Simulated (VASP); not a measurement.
# ZnCd2SeS2 (P4/mmm) in VASP: a series of runs

The runs below take ZnCd2SeS2 through relaxation of cell and atoms, with PBE.

Everything below comes from runs of VASP 6.6.1. Logs are shortened: lines on timing, memory, paths and dates and some standing lists are left out, and cuts for length are marked.

### 1 The crystal as given

It takes space group P4/mmm (No. 123, tetragonal). The conventional cell has a = 4.518 Å, b = 4.518 Å, c = 6.072 Å, α = 90.00°, β = 90.00°, γ = 90.00°. Around Zn (site symmetry 4/mmm) lie 2 Se at 3.04 Å. Cd (site symmetry mmm) has 2 Se at 2.26 Å as nearest neighbours. Around Se (site symmetry 4/mmm) lie 4 Cd at 2.26 Å. S (site symmetry 4mm) has 4 Cd at 2.78 Å and 1 S at 2.83 Å as nearest neighbours.

The cell was built by a generator and needn't be a form met in nature.

### 2 Relaxation of cell and atoms, PBE

INCAR reads:

```
PREC = Normal ; ENCUT = 520
EDIFF = 1E-4 ; ISMEAR = 0
SIGMA = 0.15 ; LREAL = F
LASPH = T ; NELM = 60
ALGO = Fast ; ISIF = 3
LWAVE = F ; LCHARG = F
GGA = PE ; IBRION = 2
NSW = 24 ; EDIFFG = -0.08
```

KPOINTS reads:

```
Automatic mesh
0
Gamma
  3 3 3
```

POSCAR reads:

```
ZnCd2SeS2
1.0
    4.5183733900      0.0000000000      0.0000000000
    0.0000000000      4.5183733900      0.0000000000
    0.0000000000      0.0000000000      6.0721204900
Zn Cd Se S
1 2 1 2
Direct
    0.0000000000      0.0000000000      0.5000000000
    0.0000000000      0.5000000000      0.0000000000
    0.5000000000      0.0000000000      0.0000000000
    0.0000000000      0.0000000000      0.0000000000
    0.5000000000      0.5000000000      0.2665830000
    0.5000000000      0.5000000000      0.7334170000
```

Potentials or basis: VASP PAW PBE potentials, release 64 (Zn, Cd, Se, S).

The run is started by

```bash
cat potpaw_PBE.64/Zn/POTCAR potpaw_PBE.64/Cd/POTCAR potpaw_PBE.64/Se/POTCAR potpaw_PBE.64/S/POTCAR > POTCAR
mpirun -np 1 vasp_std > vasp.out
```

OUTCAR:

```text
PREC = Normal
   ENCUT = 520
   EDIFF = 1E-4
   ISMEAR = 0
   LREAL = F
   LASPH = T
   NELM = 60
   ISIF = 3
   GGA = PE
   IBRION = 2
   NSW = 24
   EDIFFG = -0.08

 ion  position               nearest neighbor table
   1  0.000  0.000  0.500-
   2  0.000  0.500  0.000-   4 2.26   4 2.26   6 2.78   5 2.78   5 2.78   6 2.78   3 3.19   3 3.19
                             3 3.19   3 3.19
   3  0.500  0.000  0.000-   4 2.26   4 2.26   6 2.78   5 2.78   6 2.78   5 2.78   2 3.19   2 3.19
                             2 3.19   2 3.19
   4  0.000  0.000  0.000-   2 2.26   3 2.26   2 2.26   3 2.26
   5  0.500  0.500  0.267-   2 2.78   3 2.78   3 2.78   2 2.78
   6  0.500  0.500  0.733-   2 2.78   3 2.78   3 2.78   2 2.78

  LATTYP: Found a simple tetragonal cell.
 ALAT       =     4.5183733900
 C/A-ratio  =     1.3438731078

  Lattice vectors:

 A1 = (   4.5183733900,   0.0000000000,   0.0000000000)
 A2 = (   0.0000000000,   4.5183733900,   0.0000000000)
 A3 = (   0.0000000000,   0.0000000000,   6.0721204900)

Analysis of symmetry for initial positions (statically):
=====================================================================
 Subroutine PRICEL returns:
 Original cell was already a primitive cell.

 Routine SETGRP: Setting up the symmetry group for a
 simple tetragonal supercell.

 Subroutine GETGRP returns: Found 16 space group operations
 (whereof 16 operations were pure point group operations)
 out of a pool of 16 trial point group operations.

The static configuration has the point symmetry D_4h.

Analysis of symmetry for dynamics (positions and initial velocities):
=====================================================================
 Subroutine PRICEL returns:
 Original cell was already a primitive cell.

 Routine SETGRP: Setting up the symmetry group for a
 simple tetragonal supercell.

 Subroutine GETGRP returns: Found 16 space group operations
 (whereof 16 operations were pure point group operations)
 out of a pool of 16 trial point group operations.

The dynamic configuration has the point symmetry D_4h.

 Subroutine INISYM returns: Found 16 space group operations
 (whereof 16 operations are pure point group operations),
 and found     1 'primitive' translations

----------------------------------------------------------------------------------------

                                     Primitive cell

  volume of cell :     123.9666

  direct lattice vectors                    reciprocal lattice vectors
     4.518373390  0.000000000  0.000000000     0.221318584  0.000000000  0.000000000
     0.000000000  4.518373390  0.000000000     0.000000000  0.221318584  0.000000000
     0.000000000  0.000000000  6.072120490     0.000000000  0.000000000  0.164687114

  length of vectors
     4.518373390  4.518373390  6.072120490     0.221318584  0.221318584  0.164687114

  position of ions in fractional coordinates (direct lattice)
     0.000000000  0.000000000  0.500000000
     0.000000000  0.500000000  0.000000000
     0.500000000  0.000000000  0.000000000
     0.000000000  0.000000000  0.000000000
     0.500000000  0.500000000  0.266583000
     0.500000000  0.500000000  0.733417000

  ion indices of the primitive-cell ions
   primitive index   ion index
                 1           1
                 2           2
                 3           3
                 4           4
                 5           5
                 6           6

----------------------------------------------------------------------------------------

 KPOINTS: Automatic mesh

Automatic generation of k-mesh.
 Grid dimensions read from file:
 generate k-points for:    3    3    3

 Generating k-lattice:

  Cartesian coordinates                     Fractional coordinates (reciprocal lattice)
     0.073772861  0.000000000  0.000000000     0.333333333  0.000000000  0.000000000
     0.000000000  0.073772861  0.000000000     0.000000000  0.333333333  0.000000000
     0.000000000  0.000000000  0.054895705     0.000000000  0.000000000  0.333333333

  Length of vectors
     0.073772861  0.073772861  0.054895705

  Shift w.r.t. Gamma in fractional coordinates (k-lattice)
     0.000000000  0.000000000  0.000000000

 Subroutine IBZKPT returns following result:
 ===========================================

 Found      6 irreducible k-points:

 Following reciprocal coordinates:
            Coordinates               Weight
  0.000000  0.000000  0.000000      1.000000
  0.333333  0.000000  0.000000      4.000000
  0.333333  0.333333  0.000000      4.000000
  0.000000  0.000000  0.333333      2.000000
  0.333333  0.000000  0.333333      8.000000
  0.333333  0.333333  0.333333      8.000000
   k-points           NKPTS =      6   k-points in BZ     NKDIM =      6   number of bands    NBANDS=     32
   number of dos      NEDOS =    301   number of ions     NIONS =      6
   total plane-waves  NPLWV =  28224
   dimension x,y,z NGX =    28 NGY =   28 NGZ =   36
   dimension x,y,z NGXF=    56 NGYF=   56 NGZF=   72
   ions per type =               1   2   1   2
   NGX,Y,Z   is equivalent  to a cutoff of  10.30, 10.30,  9.86 a.u.
   NGXF,Y,Z  is equivalent  to a cutoff of  20.60, 20.60, 19.71 a.u.
 SYSTEM =  unknown system
   PREC   = normal    normal or accurate (medium, high low for compatibility)
   ISTART =      0    job   : 0-new  1-cont  2-samecut
   ICHARG =      2    charge: 1-file 2-atom 10-const
   ISPIN  =      1    spin polarized calculation?
   LNONCOLLINEAR =      F non collinear calculations
   LSORBIT =      F    spin-orbit coupling
   LASPH  =      T    aspherical Exc in radial PAW
   ENCUT  =  520.0 eV  38.22 Ry    6.18 a.u.   8.40  8.40 11.29*2*pi/ulx,y,z
   NELM   =     60;   NELMIN=  2; NELMDL= -5     # of ELM steps
   EDIFF  = 0.1E-03   stopping-criterion for ELM
   LREAL  =      F    real-space projection
   EDIFFG = -.8E-01   stopping-criterion for IOM
   NSW    =     24    number of steps for IOM
   IBRION =      2    ionic relax: 0-MD 1-quasi-New 2-CG
   NFREE  =      1    steps in history (QN), initial steepest desc. (CG)
   ISIF   =      3    stress and relaxation
   ISYM   =      2    0-nonsym 1-usesym 2-fastsym
   POTIM  = 0.5000    time-step for ionic-motion
   TEBEG  =    0.0;   TEEND  =   0.0 temperature during run
   PSTRESS=    0.0 pullay stress
   NELECT =      54.0000    total number of electrons
   NUPDOWN=      -1.0000    fix difference up-down
   EMIN   =  10.00;   EMAX   =-10.00  energy-range for DOS
   EFERMI =   0.00;   METHOD = LEGACY
   ISMEAR =     0;   SIGMA  =   0.15  broadening in eV -4-tet -1-fermi 0-gaus
   EFERMI_NEDOS =   21; number of points for ismear=-14 and -15
   IALGO  =     68    algorithm
   IMIX   =      4    mixing-type and parameters
     AMIX     =   0.40;   BMIX     =  1.00
     AMIX_MAG =   1.60;   BMIX_MAG =  1.00
  volume/ion in A,a.u.               =      20.66       139.43
  Fermi-wavevector in a.u.,A,eV,Ry     =   1.240998  2.345147 20.954019  1.540077
  Thomas-Fermi vector in A             =   2.375415
   LORBIT       =      0    0 simple, 1 ext, 2 COOP (PROOUT), +10 PAW based schemes
   GGA     = PE    functional components
   LHFCALC =     F    Hartree Fock is set to
   AEXX    =    0.0000 exact exchange contribution
   IVDW    =     0    specifies the selected vdW correction
   LEPSILON=     F    determine dielectric tensor
   LRPA    =     F    only Hartree local field effects (RPA)
 conjugate gradient relaxation of ions
 non-spin polarized calculation
 RMM-DIIS sequential band-by-band and
 Gauss-broadening in eV      SIGMA  =   0.15
  energy-cutoff  :      520.00
  volume of cell :      123.97
 maximum number of plane-waves:      3355
   NGX = 17   NGY = 17   NGZ = 23

--------------------------------------- Ionic step        1  -------------------------------------------

 number of electron      54.0000019 magnetization

 Free energy of the ion-electron system (eV)
  ---------------------------------------------------
  ext. energy  EPLUGINS =         0.00000000
  ---------------------------------------------------
  free energy    TOTEN  =        -9.94392395 eV

  energy without entropy =       -9.91490944  energy(sigma->0) =       -9.92941670

------------------------ aborting loop because EDIFF is reached ----------------------------------------

  FORCE on cell =-STRESS in cart. coord.  units (eV):
  Direction    XX          YY          ZZ          XY          YZ          ZX
  --------------------------------------------------------------------------------------
  -------------------------------------------------------------------------------------
  Total       26.2218066     26.2218066      1.4013233      0.0000000      0.0000000     -0.0000000
  in kB      338.8976655    338.8976655     18.1110789      0.0000000      0.0000000     -0.0000000
  external PRESSURE =     231.9688033 kB  Pullay stress =       0.0000000 kB
[... 101 lines left out ...]
  FREE ENERGIE OF THE ION-ELECTRON SYSTEM (eV)
  ---------------------------------------------------
  free  energy   TOTEN  =       -13.0391171169 eV

  energy  without entropy=      -12.9691762818  energy(sigma->0) =      -13.00414670

 E-fermi :   4.9061     XC(G=0): -10.3347

 val. band max:        4.8982923124   @ k =   0.3333   0.0000   0.0000
 cond. band min:       4.9448449980   @ k =   0.3333   0.0000   0.0000
 fundamental gap:      0.0465526856
 Fermi energy:         4.9060973847

 k-point     1 :       0.0000    0.0000    0.0000
  band No.  band energies     occupation
      1     -13.5316      2.00000
      2     -12.1987      2.00000
      3      -5.5114      2.00000
      4      -4.9057      2.00000
      5      -4.9057      2.00000
      6      -4.6937      2.00000
[... 199 lines left out ...]
     31       8.6939      0.00000
     32       9.6254      0.00000

[... ionic steps 4 to 16 ...]

--------------------------------------- Ionic step       17  -------------------------------------------

 number of electron      53.9999740 magnetization

------------------------ aborting loop because EDIFF is reached ----------------------------------------

  FORCE on cell =-STRESS in cart. coord.  units (eV):
  Direction    XX          YY          ZZ          XY          YZ          ZX
  --------------------------------------------------------------------------------------
  -------------------------------------------------------------------------------------
  Total       -0.6807618     -0.6807618     -0.3143829      0.0000000      0.0000000      0.0000000
  in kB       -7.2264524     -7.2264524     -3.3372510      0.0000000      0.0000000      0.0000000
  external PRESSURE =      -5.9300519 kB  Pullay stress =       0.0000000 kB
[... 65 lines left out ...]
  energy  without entropy=      -13.8652583672  energy(sigma->0) =      -13.87869977

--------------------------------------- Ionic step       19  -------------------------------------------

 number of electron      53.9999735 magnetization

 Free energy of the ion-electron system (eV)
  ---------------------------------------------------
  ext. energy  EPLUGINS =         0.00000000
  ---------------------------------------------------
  free energy    TOTEN  =       -13.89246864 eV

  energy without entropy =      -13.86522524  energy(sigma->0) =      -13.87884694

 E-fermi :   3.1468     XC(G=0):  -9.2636

 val. band max:        3.0226197868   @ k =   0.3333   0.0000   0.3333
 cond. band min:       3.2927206542   @ k =   0.3333   0.0000   0.3333
 fundamental gap:      0.2701008674
 Fermi energy:         3.1468445654

 k-point     1 :       0.0000    0.0000    0.0000
  band No.  band energies     occupation
      1     -12.3935      2.00000
      2     -12.0181      2.00000
      3      -7.5676      2.00000
      4      -6.1445      2.00000
      5      -6.1172      2.00000
      6      -6.0690      2.00000
[... 232 lines left out ...]
  FREE ENERGIE OF THE ION-ELECTRON SYSTEM (eV)
  ---------------------------------------------------
  free  energy   TOTEN  =       -13.8924686367 eV

  energy  without entropy=      -13.8652252393  energy(sigma->0) =      -13.87884694

 reached required accuracy - stopping structural energy minimisation
```

It took 1.7 min on 1 thread of Intel Xeon 6975P-C (Granite Rapids), shared host; peak memory 0.19 GiB.

Results:

```yaml
Free_energy: -13.8925 eV
Relaxed_volume: 24.97 Å³/atom
Relaxed_cell: a = 5.479 Å, b = 5.479 Å, c = 4.991 Å, α = 90.00°, β = 90.00°, γ = 90.00°
Space_group_after_relaxing_to_0.05_Å: P4/mmm (No. 123)
Energy_gained_by_relaxing: 658.1 meV/atom
Ionic_steps: 19
Pressure_after_relaxing: -0.2 GPa
Largest_force_after_relaxing: 0.078 eV/Å
Band_gap_on_the_k_mesh: none (metal or under the smearing width)
```

Forces in eV/Å, atoms in the order of the input:
```
Zn   0.000  0.000  0.000
Cd   0.000  0.000  0.000
Cd   0.000  0.000  0.000
Se   0.000  0.000  0.000
S    0.000  0.000 -0.078
S    0.000  0.000  0.078
```

Stress tensor (GPa, compression positive):
```
-0.44  0.00  0.00
 0.00 -0.44  0.00
 0.00  0.00  0.33
```

The path:
| step | energy change (eV) | largest force (eV/Å) | pressure (GPa) | volume (Å³) |
| --- | --- | --- | --- | --- |
| 1 | 0.0000 | 0.9451 | 23.20 | 123.97 |
| 2 | -2.7702 | 0.0463 | -5.64 | 183.80 |
| 3 | -3.0952 | 0.0277 | -1.99 | 162.32 |
| 4 | -3.0981 | 0.0146 | -2.24 | 164.01 |
| 5 | -3.4524 | 0.1038 | -1.67 | 157.81 |
| 6 | -3.5989 | 0.2069 | -0.66 | 152.82 |
| 7 | -3.7866 | 1.0190 | 1.11 | 142.27 |
| 8 | 1.6271 | 4.3005 | 31.26 | 118.81 |
| 9 | -3.8003 | 0.9603 | 1.45 | 141.39 |
| 10 | -3.8058 | 0.7943 | 2.39 | 139.35 |
| 11 | -3.8096 | 0.8497 | 1.96 | 140.08 |
| 12 | -3.7993 | 0.4382 | 2.13 | 144.97 |
| 13 | -3.8665 | 0.4157 | 1.52 | 142.53 |
| 14 | -3.9376 | 0.2934 | -0.08 | 149.36 |
| 15 | -3.9396 | 0.2707 | -0.67 | 151.18 |
| 16 | -3.9397 | 0.2923 | -0.36 | 150.71 |
| 17 | -3.9397 | 0.2788 | -0.59 | 150.93 |
| 18 | -3.9482 | 0.1672 | 0.06 | 149.61 |
| 19 | -3.9485 | 0.0782 | -0.18 | 149.82 |

Final structure:
```
CELL_PARAMETERS angstrom
5.47882 0.00000 0.00000
0.00000 5.47882 0.00000
0.00000 0.00000 4.99114
ATOMIC_POSITIONS crystal
Zn 0.00000 0.00000 0.50000
Cd 0.00000 0.50000 0.00000
Cd 0.50000 0.00000 0.00000
Se 0.00000 0.00000 0.00000
S 0.50000 0.50000 0.29099
S 0.50000 0.50000 0.70901
```

Levels at points of the mesh, in eV from the Fermi level:
| k point | band 24 | band 25 | band 26 | band 27 | band 28 | band 29 | band 30 | band 31 |
| --- | --- | --- | --- | --- | --- | --- | --- | --- |
| (0.00, 0.00, 0.00) | -3.97 | -3.10 | -2.14 | -1.02 | -0.88 | -0.88 | 3.23 | 3.23 |

Caveat: the k mesh is coarse (spacing up to 0.46 Å⁻¹), so the values aren't converged; the volume moved by over 15 % at a fixed basis, so the end points are rough; the relaxation stopped at a loose force limit of 0.08 eV/Å, so its end isn't a converged minimum.

### 3 Relaxation of cell and atoms, PBE

This run uses another cell than the first one, of 22.90 Å³/atom, 1.108 times its volume.

INCAR is that of step 2.

KPOINTS reads:

```
Automatic mesh
0
Gamma
  3 3 2
```

POSCAR reads:

```
ZnCd2SeS2
1.0
    4.2324487200      0.0000000000      0.0000000000
    0.0000000000      4.2324487200      0.0000000000
    0.0000000000      0.0000000000      7.6709313300
Zn Cd Se S
1 2 1 2
Direct
    0.5000000000      0.5000000000      0.0000000000
    0.0000000000      0.0000000000      0.2430049900
    0.0000000000      0.0000000000      0.7569950100
    0.5000000000      0.5000000000      0.5000000000
    0.0000000000      0.5000000000      0.0000000000
    0.5000000000      0.0000000000      0.0000000000
```

Potentials or basis: VASP PAW PBE potentials, release 64 (Zn, Cd, Se, S).

The run is started by

```bash
cat potpaw_PBE.64/Zn/POTCAR potpaw_PBE.64/Cd/POTCAR potpaw_PBE.64/Se/POTCAR potpaw_PBE.64/S/POTCAR > POTCAR
mpirun -np 1 vasp_std > vasp.out
```

Run time: 62 s. Hardware: 1 thread of Intel Xeon 6975P-C (Granite Rapids), shared host; peak memory 0.2 GiB.

The run converged. Its results:

```
Free energy                            : -14.3768 eV
Relaxed volume                         : 22.38 Å³/atom
Relaxed cell                           : a = 4.766 Å, b = 4.766 Å, c = 5.911 Å, α = 90.00°, β = 90.00°, γ = 90.00°
Space group after relaxing (to 0.05 Å) : P4/mmm (No. 123)
Energy gained by relaxing              : 373.5 meV/atom
Ionic steps                            : 10
Pressure after relaxing                : 0.1 GPa
Largest force after relaxing           : 0.073 eV/Å
Band gap on the k mesh                 : none (metal or under the smearing width)
```

Forces on the atoms (eV/Å):
```
Zn   0.000  0.000  0.000
Cd   0.000  0.000  0.073
Cd   0.000  0.000 -0.073
Se   0.000  0.000  0.000
S    0.000  0.000  0.000
S    0.000  0.000  0.000
```

Stress tensor (GPa, compression positive):
```
-0.10  0.00  0.00
 0.00 -0.10  0.00
 0.00  0.00  0.55
```

Step by step:
```tsv
step	energy change (eV)	largest force (eV/Å)	pressure (GPa)	volume (Å³)
1	0.0000	1.1563	9.53	137.41
2	-1.3188	0.0545	-4.15	165.23
3	-1.3446	0.0765	-3.06	160.89
4	-1.7317	0.2190	-2.61	152.95
5	-2.1425	0.4707	3.12	127.89
6	-2.1956	0.5516	0.10	136.17
7	-2.2073	0.5533	1.12	133.71
8	-2.2334	0.0249	-0.75	135.84
9	-2.2358	0.1696	-0.34	135.35
10	-2.2412	0.0725	0.11	134.27
```

Final structure:
```
Zn Cd Se S
1.0
     4.76601    0.00000    0.00000
     0.00000    4.76601    0.00000
     0.00000    0.00000    5.91098
Zn Cd Se S
1 2 1 2
Direct
  0.50000 0.50000 0.00000
  0.00000 0.00000 0.26136
  0.00000 0.00000 0.73864
  0.50000 0.50000 0.50000
  0.00000 0.50000 0.00000
  0.50000 0.00000 0.00000
```

Levels at points of the mesh, in eV from the Fermi level:
```csv
k point,band 23,band 24,band 25,band 26,band 27,band 28,band 29,band 30,band 31,band 32
"(0.00, 0.00, 0.00)",-1.05,-1.05,-0.83,-0.33,-0.33,-0.10,0.44,2.36,4.63,4.78
"(0.00, 0.00, 0.50)",-0.96,-0.96,-0.90,-0.76,-0.76,-0.48,0.10,3.10,5.01,5.01
```

Caveat: the k mesh is coarse (spacing up to 0.49 Å⁻¹), so the values aren't converged; the relaxation stopped at a loose force limit of 0.08 eV/Å, so its end isn't a converged minimum.

[end of part 1 of 2]
